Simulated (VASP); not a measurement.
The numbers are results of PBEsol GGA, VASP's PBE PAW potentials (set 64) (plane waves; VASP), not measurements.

A VASP calculation is set up with these files.

**KPOINTS**
```
Automatic mesh
0
Gamma
5 5 5
0 0 0
```

### INCAR
```
SYSTEM = SiS2
PREC = Accurate
ENCUT = 400
EDIFF = 1E-6
NELM = 100
ALGO = Normal
LREAL = .FALSE.
LASPH = .TRUE.
ISMEAR = 0
SIGMA = 0.05
GGA = PS
LWAVE = .FALSE.
LCHARG = .FALSE.
IBRION = 2
ISIF = 3
NSW = 60
EDIFFG = -0.02
```

File POSCAR:
```
SiS2
1
   -2.7685789902     2.8689185670     4.8790696475
    2.7685789902    -2.8689185670     4.8790696475
    2.7685789902     2.8689185670    -4.8790696475
Si S
2 4
Direct
  1.0000000000   0.7500000000   0.7500000000
  1.0000000000   0.2500000000   0.2500000000
  0.6803101713   0.8829777556   0.7973324157
  0.0856453399   0.3829777556   0.7026675843
  0.9143546601   0.6170222444   0.2973324157
  0.3196898287   0.1170222444   0.2026675843
```

POTCAR, in this order: Si S (PBE.64 set). Program: vasp_std.

Output of the run:

### OUTCAR
```
 ion  position               nearest neighbor table
   1  0.000  0.750  0.750-   4 2.14   3 2.14   6 2.14   5 2.14   2 2.77   2 2.77
   2  0.000  0.250  0.250-   5 2.14   3 2.14   6 2.14   4 2.14   1 2.77   1 2.77
   3  0.680  0.883  0.797-   1 2.14   2 2.14
   4  0.086  0.383  0.703-   1 2.14   2 2.14
   5  0.914  0.617  0.297-   2 2.14   1 2.14
   6  0.320  0.117  0.203-   1 2.14   2 2.14
  LATTYP: Found a body centered orthorhombic cell.
 ALAT       =     5.5371579804
 B/A-ratio  =     1.0362422662
 C/A-ratio  =     1.7623010450
 Subroutine PRICEL returns:
 Original cell was already a primitive cell.
 Subroutine GETGRP returns: Found  8 space group operations
The static configuration has the point symmetry C_2h.
 The point group associated with its full space group is D_2h.
The dynamic configuration has the point symmetry C_2h.
 Subroutine INISYM returns: Found  8 space group operations
 Subroutine IBZKPT returns following result:
 Found     27 irreducible k-points:

 Following reciprocal coordinates:
            Coordinates               Weight
  0.000000  0.000000  0.000000      1.000000
  0.200000  0.000000 -0.000000      4.000000
  0.400000  0.000000 -0.000000      4.000000
 -0.000000  0.200000  0.000000      4.000000
  0.200000  0.200000  0.000000      8.000000
  0.400000  0.200000  0.000000      8.000000
 -0.400000  0.200000  0.000000      8.000000
 -0.200000  0.200000  0.000000      4.000000
 -0.000000  0.400000  0.000000      4.000000
  0.200000  0.400000  0.000000      8.000000
  0.400000  0.400000  0.000000      8.000000
 -0.400000  0.400000  0.000000      4.000000
 -0.200000  0.400000  0.000000      8.000000
  0.200000  0.200000  0.200000      8.000000
 -0.200000  0.200000  0.200000      2.000000
 -0.400000  0.400000  0.200000      4.000000
 -0.200000  0.400000  0.200000      4.000000
  0.400000 -0.400000  0.200000      4.000000
 -0.400000 -0.400000  0.200000      8.000000
 -0.200000 -0.400000  0.200000      4.000000
  0.200000 -0.200000  0.200000      2.000000
  0.400000 -0.200000  0.200000      4.000000
 -0.400000 -0.200000  0.200000      4.000000
 -0.200000 -0.200000  0.200000      2.000000
 -0.400000  0.400000  0.400000      2.000000
  0.400000 -0.400000  0.400000      2.000000
 -0.400000 -0.400000  0.400000      2.000000
   k-points           NKPTS =     27   k-points in BZ     NKDIM =     27   number of bands    NBANDS=     20
   number of dos      NEDOS =    301   number of ions     NIONS =      6
   total plane-waves  NPLWV =  74088
   dimension x,y,z NGX =    42 NGY =   42 NGZ =   42
   dimension x,y,z NGXF=    84 NGYF=   84 NGZF=   84
   ions per type =               2   4
   PREC   = accura    normal or accurate (medium, high low for compatibility)
   ISTART =      0    job   : 0-new  1-cont  2-samecut
   ICHARG =      2    charge: 1-file 2-atom 10-const
   ISPIN  =      1    spin polarized calculation?
   LNONCOLLINEAR =      F non collinear calculations
   LSORBIT =      F    spin-orbit coupling
   INIWAV =      1    electr: 0-lowe 1-rand  2-diag
   ENCUT  =  400.0 eV  29.40 Ry    5.42 a.u.  10.28 10.28 10.28*2*pi/ulx,y,z
   NELM   =    100;   NELMIN=  2; NELMDL= -5     # of ELM steps
   EDIFF  = 0.1E-05   stopping-criterion for ELM
   LREAL  =      F    real-space projection
   NLSPLINE    = F    spline interpolate recip. space projectors
   LMAXMIX     =    2 max onsite mixed and CHGCAR
   VOSKOWN=      0    Vosko Wilk Nusair interpolation
   EDIFFG = -.2E-01   stopping-criterion for IOM
   NSW    =     60    number of steps for IOM
   NBLOCK =      1;   KBLOCK =     60    inner block; outer block
   IBRION =      2    ionic relax: 0-MD 1-quasi-New 2-CG
   NFREE  =      1    steps in history (QN), initial steepest desc. (CG)
...
```

File OSZICAR:
```
       N       E                     dE             d eps       ncg     rms          rms(c)
DAV:   1     0.144279162276E+03    0.14428E+03   -0.11270E+04  1080   0.107E+03
DAV:   2    -0.219402324586E+02   -0.16622E+03   -0.15946E+03  1536   0.203E+02
DAV:   3    -0.337269120604E+02   -0.11787E+02   -0.11710E+02  1304   0.617E+01
DAV:   4    -0.340219243610E+02   -0.29501E+00   -0.29433E+00  1440   0.110E+01
DAV:   5    -0.340282495782E+02   -0.63252E-02   -0.63228E-02  1312   0.162E+00    0.178E+01
DAV:   6    -0.331635494474E+02    0.86470E+00   -0.14038E+00  1292   0.580E+00    0.101E+01
DAV:   7    -0.330226063289E+02    0.14094E+00   -0.10857E+00  1196   0.511E+00    0.265E+00
DAV:   8    -0.330175812421E+02    0.50251E-02   -0.11936E-01  1272   0.199E+00    0.857E-01
DAV:   9    -0.330175577636E+02    0.23478E-04   -0.39352E-03  1260   0.389E-01    0.438E-01
DAV:  10    -0.330176263333E+02   -0.68570E-04   -0.22443E-03  1408   0.262E-01    0.104E-01
DAV:  11    -0.330176054625E+02    0.20871E-04   -0.17700E-04  1272   0.884E-02    0.725E-02
DAV:  12    -0.330176091280E+02   -0.36655E-05   -0.17386E-05  1280   0.237E-02    0.233E-02
DAV:  13    -0.330176255517E+02   -0.16424E-04   -0.18875E-05  1252   0.262E-02    0.415E-02
DAV:  14    -0.330176245869E+02    0.96480E-06   -0.35800E-06  1256   0.114E-02
   1 F= -.33017625E+02 E0= -.33017625E+02  d E =-.330176E+02
```

**OUTCAR**
```
------------------------ aborting loop because EDIFF is reached ----------------------------------------
  FORCE on cell =-STRESS in cart. coord.  units (eV):
  Direction    XX          YY          ZZ          XY          YZ          ZX
  --------------------------------------------------------------------------------------
  Total       -0.0182636      0.0376345     -0.0340732      0.0000000      0.0000000      0.0000000
  in kB       -0.1887668      0.3889774     -0.3521689      0.0000000      0.0000000      0.0000000
  external PRESSURE =      -0.0506528 kB  Pullay stress =       0.0000000 kB
  volume of cell :      155.01
      direct lattice vectors                 reciprocal lattice vectors
    -2.768578990  2.868918567  4.879069647     0.000000000  0.174281698  0.102478554
     2.768578990 -2.868918567  4.879069647     0.180598062  0.000000000  0.102478554
     2.768578990  2.868918567 -4.879069647     0.180598062  0.174281698  0.000000000
 POSITION                                       TOTAL-FORCE (eV/Angst)
 -----------------------------------------------------------------------------------
      4.15287      0.00000      0.00000         0.000000     -0.000000      0.000000
      1.38429      0.00000      0.00000         0.000000      0.000000      0.000000
      2.76858      1.70604      3.73715         0.000000     -0.000654      0.000664
      2.76858      1.16287     -1.14192         0.000000      0.000654      0.000664
     -0.00000      1.70604      6.02099        -0.000000     -0.000654     -0.000664
      0.00000      1.16287      1.14192         0.000000      0.000654     -0.000664
 -----------------------------------------------------------------------------------
    total drift:                                0.000000     -0.000000      0.000000
  FREE ENERGIE OF THE ION-ELECTRON SYSTEM (eV)
  ---------------------------------------------------
  free  energy   TOTEN  =       -33.0176245869 eV

  energy  without entropy=      -33.0176245869  energy(sigma->0) =      -33.01762459

 reached required accuracy - stopping structural energy minimisation
```
(Selected blocks of OUTCAR.)

Without a dispersion term in the relaxation, distances and binding between the weakly bound layers, chains or molecules are unreliable, and so is what depends on them.

The compound is SiS2 in the sg72 structure. It was relaxed first. The start is the result of an earlier pass.
